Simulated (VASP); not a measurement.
Calculation: PBE GGA, VASP's PBE PAW potentials (set 64) (plane waves; VASP).

The input files of a VASP run:

File POSCAR:
```
C(100) slab
2.5266660
  1.0000001039   0.0000000000   0.0000000000
  0.0000000000   1.0000001039   0.0000000000
  0.0000000000   0.0000000000  10.1897126254
C
12
Direct
  0.2500000000   0.5000000000   0.3121341620
  0.2500000000   0.0000000000   0.3427876961
  0.7500000000   0.0000000000   0.3788199323
  0.7500000000   0.5000000000   0.4130954572
  0.2500000000   0.5000000000   0.4479613381
  0.2500000000   0.0000000000   0.4826170285
  0.7500000000   0.0000000000   0.5173829715
  0.7500000000   0.5000000000   0.5520386619
  0.2500000000   0.5000000000   0.5869045428
  0.2500000000   0.0000000000   0.6211800677
  0.7500000000   0.0000000000   0.6572123039
  0.7500000000   0.5000000000   0.6878658380
```

File KPOINTS:
```
Automatic mesh
0
Gamma
11 11 1
0 0 0
```

**INCAR**
```
SYSTEM = C(100) slab
PREC = Normal
ENCUT = 450
EDIFF = 1E-6
NELM = 100
ALGO = Normal
LREAL = .FALSE.
LASPH = .TRUE.
ISMEAR = 1
SIGMA = 0.1
GGA = PE
LWAVE = .FALSE.
LCHARG = .FALSE.
NELMIN = 4
LDIPOL = .TRUE.
IDIPOL = 3
DIPOL = 0.5 0.5 0.5
LVHAR = .TRUE.
LORBIT = 11
```

POTCAR, in this order: C (PBE.64 set). Program: vasp_std. Read from the step before: WAVECAR.

The run wrote:

OSZICAR:
```
       N       E                     dE             d eps       ncg     rms          rms(c)
DAV:   1    -0.102411154241E+03   -0.10241E+03   -0.17764E-06  2185   0.124E-02    0.105E-03
DAV:   2    -0.102411154116E+03    0.12515E-06   -0.42574E-07  1767   0.667E-03    0.417E-04
DAV:   3    -0.102411154099E+03    0.16765E-07   -0.14721E-07  1480   0.347E-03    0.377E-04
DAV:   4    -0.102411154102E+03   -0.36207E-08   -0.87500E-08  1361   0.197E-03
   1 F= -.10241115E+03 E0= -.10241149E+03  d E =0.100730E-02
```

File OUTCAR:
```
------------------------ aborting loop because EDIFF is reached ----------------------------------------
  FORCE on cell =-STRESS in cart. coord.  units (eV):
  Direction    XX          YY          ZZ          XY          YZ          ZX
  --------------------------------------------------------------------------------------
  Total       -7.3752082     -0.5615283     -0.4638526      0.0000000      0.0000000      0.0000000
  in kB      -71.8917960     -5.4736459     -4.5215263      0.0000000      0.0000000      0.0000000
  external PRESSURE =     -27.2956561 kB  Pullay stress =       0.0000000 kB
  volume of cell :      164.36
      direct lattice vectors                 reciprocal lattice vectors
     2.526666262  0.000000000  0.000000000     0.395778427  0.000000000  0.000000000
     0.000000000  2.526666262  0.000000000     0.000000000  0.395778427  0.000000000
     0.000000000  0.000000000 25.746000440     0.000000000  0.000000000  0.038840984
 POSITION                                       TOTAL-FORCE (eV/Angst)
 -----------------------------------------------------------------------------------
      0.63167      1.26333      8.03621        -0.000000     -0.000000     -0.004511
      0.63167      0.00000      8.82541        -0.000000      0.000000     -0.001963
      1.89500      0.00000      9.75310         0.000000     -0.000000      0.010932
      1.89500      1.26333     10.63556         0.000000     -0.000000      0.005829
      0.63167      1.26333     11.53321        -0.000000     -0.000000     -0.004425
      0.63167      0.00000     12.42546         0.000000     -0.000000     -0.004056
      1.89500      0.00000     13.32054         0.000000     -0.000000      0.004056
      1.89500      1.26333     14.21279         0.000000     -0.000000      0.004425
      0.63167      1.26333     15.11044         0.000000     -0.000000     -0.005829
      0.63167      0.00000     15.99290         0.000000     -0.000000     -0.010932
      1.89500      0.00000     16.92059         0.000000     -0.000000      0.001963
      1.89500      1.26333     17.70979         0.000000      0.000000      0.004511
 -----------------------------------------------------------------------------------
    total drift:                                0.000000      0.000000     -0.000000
  FREE ENERGIE OF THE ION-ELECTRON SYSTEM (eV)
  ---------------------------------------------------
  free  energy   TOTEN  =      -102.4111541024 eV

  energy  without entropy=     -102.4121614045  energy(sigma->0) =     -102.41148987

 total charge

# of ion       s       p       d       tot
------------------------------------------
    1        0.881   1.452   0.000   2.333
    2        0.837   1.744   0.000   2.580
    3        0.837   1.708   0.000   2.545
    4        0.832   1.742   0.000   2.574
    5        0.832   1.737   0.000   2.569
    6        0.831   1.741   0.000   2.572
    7        0.831   1.741   0.000   2.572
    8        0.832   1.737   0.000   2.569
    9        0.832   1.742   0.000   2.574
   10        0.837   1.708   0.000   2.545
   11        0.837   1.744   0.000   2.580
   12        0.881   1.452   0.000   2.333
--------------------------------------------------
tot         10.099  20.248   0.000  30.348
```
(Selected blocks of OUTCAR.)

At this cut-off the stress carries a Pulay error, which pulls relaxed volumes low.

The cell is a thin slab with vacuum, built from C (diamond): bare (100) face, relaxed in a 1×1 cell and run without spin polarisation. The 1×1 cell keeps the surface atoms from pairing into the dimers of the real clean surface's 2×1 reconstruction.
